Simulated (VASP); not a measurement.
Level of theory: PBEsol GGA, VASP's PBE PAW potentials (set 64) (plane waves; VASP).

VASP input:

**KPOINTS**
```
Automatic mesh
0
Gamma
6 6 6
0 0 0
```

INCAR:
```
SYSTEM = Ti2Co
PREC = Accurate; ENCUT = 300; LREAL = .FALSE.
LASPH = .TRUE.
EDIFF = 1E-6; NELM = 100; ALGO = Normal
LMAXMIX = 4
ISMEAR = -1; SIGMA = 0.1
GGA = PS
MAGMOM = 2*3.0 4*0.0
ISPIN = 2
ISIF = 2
LWAVE = .FALSE.; LCHARG = .FALSE.; LORBIT = 11
```

### POSCAR
```
Ti2Co
4.7588290
  0.0000000000   0.7071067273   0.7071067273
  0.7071067273   0.0000000000   0.7071067273
  0.7071067273   0.7071067273   0.0000000000
Co Ti
2 4
Cartesian
  0.0000000000   0.0000000000   0.0000000000
  0.3535533637   0.3535533637   0.3535533637
  0.8838834091   0.8838834091   0.8838834091
  0.8838834091   0.5303300455   0.5303300455
  0.5303300455   0.5303300455   0.8838834091
  0.5303300455   0.8838834091   0.5303300455
```

POTCAR, in this order: Co Ti_sv (PBE.64 set). Program: vasp_std.

At this cut-off the stress carries a Pulay error, which pulls relaxed volumes low.

What does the run give for the energy per atom (σ→0), cell moment, pressure, band gap (on the k-mesh)?

```json
{
  "energy per atom (σ→0)": "-735.3 kJ/mol of atoms",
  "cell_moment": "0.64 μB",
  "band gap (on the k-mesh)": "none (metal, semimetal or under 0.01 eV)",
  "pressure": "16.05 GPa"
}
```

File OSZICAR:
```
...
DAV:  18    -0.458768082179E+02   -0.22707E-04   -0.48595E-04  3456   0.156E-01    0.694E-02
DAV:  19    -0.458768455408E+02   -0.37323E-04   -0.14314E-04  3168   0.816E-02    0.652E-02
DAV:  20    -0.458768778337E+02   -0.32293E-04   -0.32399E-04  3446   0.151E-01    0.401E-02
DAV:  21    -0.458768881246E+02   -0.10291E-04   -0.98783E-05  3238   0.687E-02    0.289E-02
DAV:  22    -0.458768932452E+02   -0.51206E-05   -0.13585E-04  3128   0.956E-02    0.226E-02
DAV:  23    -0.458768935112E+02   -0.26601E-06   -0.15890E-05  3014   0.218E-02    0.904E-03
DAV:  24    -0.458768932297E+02    0.28148E-06   -0.12415E-06  1740   0.981E-03
   1 F= -.45876893E+02 E0= -.45725163E+02  d E =-.303461E+00  mag=     0.6393
```

The structure comes from a Ti2Co entry of the Crystallography Open Database, but is best read as hypothetical: it is a cubic Laves (C15) cell with Ti on the small site and Ti–Ti contacts of only 2.38 Å, which looks like the known Laves phase TiCo2 with its elements swapped. Real Ti2Co has the larger Ti2Ni-type cell, so the pressure and moment here aren't those of the real compound. The cell was not relaxed at this level. The run is one of a series of settings (GGA = PS, POTCAR Co Ti_sv (PBE.64 set) against the base run), some of them coarse on purpose.
